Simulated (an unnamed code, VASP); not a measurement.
Two plane-wave programs on TiSiTe4

INCAR

```
SYSTEM = TiSiTe4
PREC = Accurate
ENCUT = 520
EDIFF = 1E-6
ISMEAR = 0
SIGMA = 0.1
LREAL = .False.
LASPH = .True.
NELM = 60
ALGO = Normal
ISIF = 2
LWAVE = .False.
LCHARG = .False.
GGA = PE
NBANDS = 29
```

File KPOINTS:

```
Automatic mesh
0
Gamma
  4 4 4
  0 0 0
```

File POSCAR:

```
TiSiTe4
1.0
    3.0685146600     -3.6557699400      0.0000000000
    3.0685146600      3.6557699400      0.0000000000
    0.0000000000      0.0000000000      6.1430181100
Ti Si Te
1 1 4
Direct
    0.0000000000      0.0000000000      0.0000000000
    0.5000000000      0.5000000000      0.5000000000
    0.6040390100      0.3959609900      0.0000000000
    0.1042140100      0.8957859900      0.5000000000
    0.8957859900      0.1042140100      0.5000000000
    0.3959609900      0.6040390100      0.0000000000
```

Input for the unnamed code:

```yaml
crystal:
  lattice:
    - [3.06851466, -3.65576994, 0.0]
    - [3.06851466, 3.65576994, 0.0]
    - [0.0, 0.0, 6.14301811]
  atoms:
    - { symbol: Ti, position: [0.0, 0.0, 0.0] }
    - { symbol: Si, position: [0.5, 0.5, 0.5] }
    - { symbol: Te, position: [0.60403901, 0.39596099, 0.0] }
    - { symbol: Te, position: [0.10421401, 0.89578599, 0.5] }
    - { symbol: Te, position: [0.89578599, 0.10421401, 0.5] }
    - { symbol: Te, position: [0.39596099, 0.60403901, 0.0] }
basis:
  ecutwfc: 420
kpoints:
  mp_grid: { grid: [4, 4, 4] }
hamiltonian:
  xc: pbe
scf:
  occupations: { method: gaussian, width: 0.1 }
  lower_state_search: "off"
output:
  forces: true
  stress: true
  eigenvalues: true
```

Change from the starting cell: species swapped into the GdDyC4 type (Cmmm, No. 65).

Alike in both runs: task single point; functional PBE; k mesh 4 × 4 × 4; occupations gaussian, width 0.1 eV; no spin polarisation.

```csv
,VASP,unnamed code
version,VASP 6.6.1,unnamed code
potentials or method,"VASP PAW PBE potentials, release 64 (Ti_sv, Si, Te)","scalar-relativistic, plane waves, PAW"
plane-wave cutoff (eV),520,420
valence electrons in the cell,40,80
```

|  | VASP | unnamed code | unnamed code less VASP |
| --- | --- | --- | --- |
| gap on the k mesh at the Fermi level (eV) | none | none | - |
| rms of the force components (eV/Å) | 72.560 | 70.257 | -2.3033 |

Atom by atom the forces differ by 2.310 eV/Å (rms over components). A gap of «none» marks a metal or a gap that the smearing closes. The two sets of potentials don't hold the same shells in valence.

Caveats: forces of over 1 eV/Å show positions far from the minimum, so gaps and moduli don't describe the material at rest. Spin-orbit coupling is left out, which matters for the levels of Te.

Run times:

- unnamed code: 9.1 s of wall time on 1 thread of an Arm Neoverse V2, started by `dft run input.yaml --threads 1 --pin off --max-ram 2560MiB --backend cpu --events-out ev --progress --plain --runs-dir out`.

Each time is that of a single run on a shared host, so it is rough. A time includes anything else that the run computed. The unnamed code was a development build. These times show the scale of the cost.
